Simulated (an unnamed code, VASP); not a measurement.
# ZrPbSO2: VASP beside the unnamed code, part 3 of 3

Aim: how closely do two programs agree when they are given the same cell, functional and k mesh? The cell is generated by rule, not measured, and may not be a known phase. The cell is taken from a series of runs on this material, whose earlier steps may have relaxed, scaled, displaced or heated it; both programs get it as it stands.

VASP 6.6.1 and the unnamed code.

So far: Set-up; VASP: zone-centre phonons, PBEsol.

The structure was built from a prototype and need not be the compound's stable phase.

### 3. The unnamed code: zone-centre phonons, PBEsol

Level of this step: the unnamed code beside VASP: Kohn-Sham DFT, plane waves, PBEsol (unnamed code).

Unnamed-code runs on norm-conserving files, of PseudoDojo where its log says so.

The same cell, functional and mesh now go to the unnamed code, which takes its cutoff from its data sets.

The input, input.yaml:

```yaml
crystal:
  lattice:
    - [3.9986024432, 0.0, 0.0]
    - [0.0, 3.9986024432, 0.0]
    - [0.0, 0.0, 5.6601946773]
  atoms:
    - { symbol: Zr, position: [0.0, 0.0, 0.9865396322] }
    - { symbol: Pb, position: [0.5, 0.5, 0.6028464169] }
    - { symbol: O, position: [0.5, 0.0, 0.8965944159] }
    - { symbol: O, position: [0.0, 0.5, 0.8965944159] }
    - { symbol: S, position: [0.0, 0.0, 0.4204079339] }
kpoints:
  mp_grid: { grid: [6, 6, 4] }
hamiltonian:
  xc: pbesol
  pseudopotentials: { kind: nc }
scf:
  occupations: { method: fixed }
output:
  eigenvalues: true
phonons:
  method: dfpt
  dielectric: true
  rigid_motions: translations
```

Started as:

```console
$ dft run input.yaml --threads 8 --pin off --max-ram 14336MiB --backend cpu --events-out ev --progress --plain --runs-dir out
```

Numbers of over 12 decimals in the logs are rounded to 6 here.

What it wrote:

```text
Engine: dft, x86_64-unknown-linux-gnu
Pseudopotentials: kind: nc
Pseudopotential: Zr, nc, valence charge 12, recommended cutoff 897.975746 eV (normal), Zr.nc.paw (PseudoDojo's, or run here from an input of PseudoDojo's: the run reads no file of this project's for it)
Pseudopotential: Pb, nc, valence charge 14, recommended cutoff 850 eV (normal), Pb.nc.paw (PseudoDojo's, or run here from an input of PseudoDojo's: the run reads no file of this project's for it)
Pseudopotential: O, nc, valence charge 6, recommended cutoff 1142.878222 eV (normal), O.nc.paw (PseudoDojo's, or run here from an input of PseudoDojo's: the run reads no file of this project's for it)
Pseudopotential: S, nc, valence charge 6, recommended cutoff 707.496042 eV (normal), S.nc.paw (PseudoDojo's, or run here from an input of PseudoDojo's: the run reads no file of this project's for it)
Functional definition: PBEsol
  exchange = pbesol_x
  correlation = pbesol_c
Crystal: 5 atoms, lattice volume = 90.500 Å³
Basis set: ecut = 1142.878222 eV, 7903 PW (Γ), exchange–correlation on 90×90×128 points (8 copies of the dense FFT grid, shifted against one another)
Bands: 27, of which v1, the nominal top of the filled ones, is band 22 counted from 1 (21 counted from 0)
Symmetry: 8 space group operations
k-points: 76 of 144 (irreducible under 1 space group operation, time reversal used)
Non-local potential: Zr, projectors of the file, l = 0: 2, l = 1: 2, l = 2: 2
Non-local potential: Pb, projectors of the file, l = 0: 3, l = 1: 2, l = 2: 2, l = 3: 1
Non-local potential: O, projectors of the file, l = 0: 2, l = 1: 2, l = 2: 1
Non-local potential: S, projectors of the file, l = 0: 2, l = 1: 2, l = 2: 2
Initial density: superposition of atomic densities (chi_scale 0.1, normalization cell, long waves kept (reshape's long-wave potential 0.10 eV rms))
Initial wavefunctions: pseudopotential atomic-orbital guess
Functional: x = pbesol(κ = 0.804, μ = 0.123457), c = pbesol(β = 0.046)
SCF iter   1: F=—  HF=-4479.852542 eV  |F-HF|=—  |Δ(HF+E_count)|=         —  Δρ=4.89e-2  dr2=4.39e0  ethr=3.10e-3  ⟨swp⟩=5.5  Hψ=8732  notcnv=0  defer=204
preconditioner: auto → Resta (q_TF=auto, 2.419 Å⁻¹)  ε∞=4.9  [insulator: Δε(μ)=1.478 eV  Ē_g=11.790 eV  n_scr=20 (ndim 8)  ℏωp=23.4 eV  f_vac=0.002  ε∞_Penn≈4.9]
SCF iter   2: F=—  HF=-4478.774963 eV  |F-HF|=—  |Δ(HF+E_count)|=    1.08e0  Δρ=2.38e-2  dr2=8.97e-1  ethr=3.10e-3  ⟨swp⟩=3.7  Hψ=4410  notcnv=0  defer=217
SCF iter   3: F=—  HF=-4478.547157 eV  |F-HF|=—  |Δ(HF+E_count)|=   2.28e-1  Δρ=1.61e-2  dr2=1.81e-1  ethr=2.04e-3  ⟨swp⟩=2.7  Hψ=3312  notcnv=0  defer=205
SCF iter   4: F=—  HF=-4478.516918 eV  |F-HF|=—  |Δ(HF+E_count)|=   3.02e-2  Δρ=4.02e-3  dr2=2.30e-2  ethr=4.11e-4  ⟨swp⟩=2.4  Hψ=4045  notcnv=0  defer=226
SCF iter   5: F=—  HF=-4478.517028 eV  |F-HF|=—  |Δ(HF+E_count)|=   1.10e-4  Δρ=1.13e-3  dr2=2.59e-3  ethr=5.23e-5  ⟨swp⟩=2.2  Hψ=2916  notcnv=0  defer=228
SCF iter   6: F=—  HF=-4478.517933 eV  |F-HF|=—  |Δ(HF+E_count)|=   9.05e-4  Δρ=4.18e-4  dr2=2.99e-4  ethr=5.90e-6  ⟨swp⟩=2.0  Hψ=3224  notcnv=0  defer=228
SCF iter   7: F=—  HF=-4478.518312 eV  |F-HF|=—  |Δ(HF+E_count)|=   3.79e-4  Δρ=1.08e-4  dr2=1.42e-5  ethr=6.79e-7  ⟨swp⟩=2.0  Hψ=3256  notcnv=0  defer=222
SCF iter   8: F=—  HF=-4478.518340 eV  |F-HF|=—  |Δ(HF+E_count)|=   2.84e-5  Δρ=2.36e-5  dr2=4.24e-7  ethr=3.24e-8  ⟨swp⟩=2.0  Hψ=3557  notcnv=0  defer=129
SCF iter   9: F=—  HF=-4478.518385 eV  |F-HF|=—  |Δ(HF+E_count)|=   4.55e-5  Δρ=6.65e-6  dr2=5.31e-8  ethr=9.63e-10  ⟨swp⟩=2.0  Hψ=3586  notcnv=0  defer=77
SCF iter  10: F=—  HF=-4478.518386 eV  |F-HF|=—  |Δ(HF+E_count)|=   4.45e-8  Δρ=2.16e-6  dr2=5.26e-9  ethr=1.21e-10  ⟨swp⟩=2.0  Hψ=3186  notcnv=0  defer=77
SCF iter  11: F=—  HF=-4478.518386 eV  |F-HF|=—  |Δ(HF+E_count)|=   4.66e-9  Δρ=4.81e-7  dr2=1.63e-10  ethr=1.20e-11  ⟨swp⟩=2.0  Hψ=3192  notcnv=0  defer=77
SCF iter  12: F=-4478.518386 eV  HF=-4478.518386 eV  |F-HF|=1.91e-11  |Δ(HF+E_count)|=  3.19e-10  Δρ=2.45e-7  dr2=4.77e-11  ethr=1.00e-12  ⟨swp⟩=16.2  Hψ=16393  notcnv=0
SCF 1 converged in 12 iterations: F = -4478.518386 eV  dr2 = 4.77e-11
DFPT response loops at Γ: preconditioner auto → Resta (q_TF=auto, 2.419 Å⁻¹)  ε∞=5.5 (no band partly filled); β = 1.00, the filter's whole step (`scf.mixing.beta` (0.50) is not read by the response loops at its default; to damp them type it under 1.00, their step now; it binds the ground state too); Broyden in place of MSR1
── the response to a field inside a basis, on 8×8×6 k-points: an SCF that follows is theirs, and a resumed run solves both again ──
Bands: 23, of which v1, the nominal top of the filled ones, is band 22 counted from 1 (21 counted from 0)
k-points: 30 of 384 (time reversal used)
Initial density: handed on by an earlier stage of this run
Initial wavefunctions: pseudopotential atomic-orbital guess (no wavefunctions were taken with the density)
Eigensolver: Dense (30 Hₖ)
SCF iter   1: F=—  HF=-4478.498768 eV  |F-HF|=—  |Δ(HF+E_count)|=         —  Δρ=1.90e-4  dr2=7.27e-6  ethr=1.00e-1
preconditioner: auto → Resta (q_TF=auto, 2.419 Å⁻¹)  ε∞=5.1  [insulator: Δε(μ)=2.403 eV  Ē_g=11.612 eV  n_scr=20 (ndim 8)  ℏωp=23.4 eV  f_vac=0.045  ε∞_Penn≈5.1]
SCF iter   2: F=—  HF=-4478.498774 eV  |F-HF|=—  |Δ(HF+E_count)|=   5.94e-6  Δρ=9.84e-5  dr2=1.61e-6  ethr=1.65e-8
SCF iter   3: F=—  HF=-4478.498777 eV  |F-HF|=—  |Δ(HF+E_count)|=   2.60e-6  Δρ=2.59e-5  dr2=4.08e-7  ethr=3.66e-9
SCF iter   4: F=-4478.498777 eV  HF=-4478.498777 eV  |F-HF|=8.45e-10  |Δ(HF+E_count)|=   5.69e-9  Δρ=5.55e-6  dr2=2.40e-8  ethr=9.28e-10
SCF 1 converged in 4 iterations: F = -4478.498777 eV  dr2 = 2.40e-8
DFPT response loops at Γ: preconditioner auto → Resta (q_TF=auto, 2.419 Å⁻¹)  ε∞=5.0 (no band partly filled); β = 1.00, the filter's whole step (`scf.mixing.beta` (0.50) is not read by the response loops at its default; to damp them type it under 1.00, their step now; it binds the ground state too); Broyden in place of MSR1
WARN: field response: ε∞ stands inside a basis, on 8×8×6 points; the force constants stand on the 6×6×4 k-mesh, whose period is 11.98 times the interband length at k = (0.0000, -0.5000, 0.0000), direct gap 2.831 eV, under 14: take them and everything formed from them as unconverged, and compare with a denser kpoints.mp_grid
SCF converged after 12 iterations
Free energy (F): -4478.518386 eV
Harris-Foulkes:  -4478.518386 eV  (|F-HF|=1.91e-11)
Internal energy: -4478.518386 eV  (E = F + TS)
E sigma→0 (E₀):  -4478.518386 eV
Fermi energy:    8.996607 eV
--- Per-component energies (eV) ---
  E_band       = -185.330880
  E_kinetic    = 2035.606534
  E_local      = -3218.023522  (includes V_loc(G=0)·N_el)
  E_nonlocal   = -232.457698
  E_hartree    = 1049.457912
  E_xc         = -1108.314030
  E_vxc        = -869.371930  (∫ρ·V_xc dr)
  E_ewald      = -3004.787581
  E_smearing   = -0.000000  (= −TS)
  E_closure    = 0.000000  (closes the sum)
  Σ components = -4478.518386   (vs F -4478.518386, Δ=0.00e0)
--- Band table (eV; the first three rows and the last of 76) ---
  k-point 0: bands = [... 18 lower, 6.6556, 7.1966, 7.4723, 7.4723, 11.4056, 11.9306, 12.2861, 12.2861, ... 1 higher]
  k-point 1: bands = [... 18 lower, 6.7222, 6.7222, 7.4729, 7.4729, 11.4067, 11.5515, 12.5759, 12.5759, ... 1 higher]
  k-point 2: bands = [... 18 lower, 6.7850, 6.7850, 7.4719, 7.4719, 11.0155, 11.4078, 12.9704, 12.9704, ... 1 higher]
  k-point 75: bands = [... 18 lower, 5.9084, 7.2708, 7.2708, 7.7265, 11.4495, 11.4495, 13.0687, 14.0408, ... 1 higher]
--- Phonons (Γ-DFPT): 9 representative perturbations + reference, on 76 of 144 k-points (Σ response iterations 33) ---
  k mesh reduced under 1 symmetry operation, with k and −k counted as one. Each operation leaves every solved perturbation unchanged. A smaller set is not considered because the run solves the response to a homogeneous field
  ASR residual: 4.178e-4 → 0.000e0 eV/Å²; symmetrization residual: 1.270e-5 eV/Å²
  ASR residual per site (eV/Å²): 2.57e-4 3.78e-5 4.18e-4 4.18e-4 9.56e-6
  Γ frequencies (cm⁻¹): 0.00 0.00 0.00 80.93 80.93 132.06 154.61 154.61 229.37 229.37 252.54 294.67 373.52 489.33 489.33
  ε∞ (high-frequency dielectric tensor):
        7.340970     0.000000    -0.000000
        0.000000     7.340970     0.000000
       -0.000000     0.000000     6.741623
  ε⁰ (static dielectric tensor: ions relaxed, cell fixed):
       42.570006     0.000000     0.000000
        0.000000    42.570006     0.000000
        0.000000     0.000000    19.119108
  ε⁰ − ε∞ (ionic part):
       35.229036     0.000000     0.000000
        0.000000    35.229036     0.000000
        0.000000     0.000000    12.377484
  softest optical mode at Γ: 80.93 cm⁻¹; the repairs (sum rule, projections) moved no ω² at Γ by more than (3.22 cm⁻¹)²
  Born effective charges Z* (e; rows j = field, columns β = displacement):
    site 0:
         5.66619    0.00000   -0.00000
         0.00000    5.66619    0.00000
         0.00000    0.00000    5.49074
    site 1:
         4.19375    0.00000   -0.00000
         0.00000    4.19375    0.00000
        -0.00000    0.00000    2.79357
    site 2:
        -5.01762    0.00000    0.00000
         0.00000   -2.44480    0.00000
        -0.00000    0.00000   -2.35784
    site 3:
        -2.44480    0.00000    0.00000
         0.00000   -5.01762    0.00000
        -0.00000    0.00000   -2.35784
    site 4:
        -2.39753    0.00000   -0.00000
         0.00000   -2.39753    0.00000
         0.00000    0.00000   -3.56864
  Z* charge neutrality: 1.540e-3 e pre-enforcement
  solved inside a basis spanned on kpoints, on 8×8×6 k-points, its susceptibility summed on 10×10×8: ε∞ is read to err by 2.5e-2, Z* by 2.8e-2 e (field_mesh: kpoints solves on kpoints); Z* is corrected for what the basis lacks
  optical modes at Γ without the LO–TO term, one row a degenerate level:
      ω (cm⁻¹)  modes    IR ((D/Å)²/amu)
[...]
optical modes at Γ + LO–TO along q̂ = [1.0000, 0.0000, 0.0000]:
      ω (cm⁻¹)  modes    IR ((D/Å)²/amu)
[...]
optical modes at Γ + LO–TO along q̂ = [0.0000, 1.0000, 0.0000]:
      ω (cm⁻¹)  modes    IR ((D/Å)²/amu)
[...]
optical modes at Γ + LO–TO along q̂ = [0.0000, 0.0000, 1.0000]:
      ω (cm⁻¹)  modes    IR ((D/Å)²/amu)
         80.93      2             8.0886
        147.10      1             0.4435
        154.61      2            18.6847
        229.37      2            39.8453
        252.54      1             0.0000
        367.92      1             0.8644
        452.29      1            32.3835
        489.33      2            51.6580
```

The job ended after 2.4 min (8 threads of Intel Xeon Platinum 8259CL at 2.50GHz (Skylake/Cascade Lake), shared host; peak memory 3.5 GiB).

In the SCF lines HF is the Harris–Foulkes energy and dr2 the Hartree energy of the density residual, in eV; the loop may stop once dr2 is under the threshold and the program's other checks hold. Hψ counts applications of the Hamiltonian.

### 4. Comparison

Known differences besides the potentials themselves: fixed occupations in the unnamed code, narrow Gaussian smearing in VASP; VASP's response is taken on the typed mesh, the unnamed code refines its own for the field response alone; the cutoff is 1142.88 eV in the unnamed code and 600 eV in VASP. Total energies have different zeros and are not compared.

Compared:

| quantity | unnamed code | VASP | difference |
| --- | --- | --- | --- |
| ε∞ xx | 7.34 | 7.36 | -0.28 % |
| ε∞ yy | 7.34 | 7.36 | -0.28 % |
| ε∞ zz | 6.74 | 6.87 | -1.81 % |
| Born charge of Zr1 (mean of the diagonal) (e) | 5.61 | 5.61 | 0.00 |
| Born charge of Pb2 (mean of the diagonal) (e) | 3.73 | 3.75 | -0.02 |
| Born charge of O3 (mean of the diagonal) (e) | -3.27 | -3.27 | 0.00 |
| Born charge of S5 (mean of the diagonal) (e) | -2.79 | -2.82 | +0.03 |
| optical mode 1 to 2 (cm⁻¹) | 80.9 | 80.6 | +0.46 % |
| optical mode 3 (cm⁻¹) | 132.1 | 132.3 | -0.17 % |
| optical mode 4 to 5 (cm⁻¹) | 154.6 | 155.0 | -0.23 % |
| optical mode 6 to 7 (cm⁻¹) | 229.4 | 230.8 | -0.61 % |
| optical mode 8 (cm⁻¹) | 252.5 | 252.2 | +0.14 % |
| optical mode 9 (cm⁻¹) | 294.7 | 294.6 | +0.03 % |
| optical mode 10 (cm⁻¹) | 373.5 | 373.1 | +0.10 % |
| optical mode 11 to 12 (cm⁻¹) | 489.3 | 497.6 | -1.67 % |

Modes are paired by rising frequency, not by their patterns, so a pair may set unlike modes beside each other; they are those without the splitting of longitudinal modes.

### 5. Results

| Quantity | Value |
| --- | --- |
| r.m.s. difference of the optical zone-centre modes, each program's sorted by frequency (zone-centre phonons, PBEsol) | 3.5 cm⁻¹ |
| difference in ε∞ zz (zone-centre phonons, PBEsol) | -1.8 % |

**Reading.** The r.m.s. difference of the optical zone-centre modes, each program's sorted by frequency is 3.5 cm⁻¹ (zone-centre phonons, PBEsol). Among the rows given in per cent, the largest difference of the zone-centre phonons, PBEsol pair is in ε∞ zz, -1.8 %. Such differences can come from data sets, numerical settings and the points named under the comparisons, not from the functional's error against experiment.

[Lines on the potential files, build, host, timing and source positions are cut from VASP's logs without a mark.]

[Logs are printed without paths, hosts, clocks, repeated set-up lines and the standing remarks that a program may print on its own settings, such as how far it seeks lower states.]

[Hosts, paths, dates, database ids (printed as entryN), source tags and the programs' standing remarks are cut or masked in the printed files.]

[VASP runs that did not converge can be left out without a line of their own.]
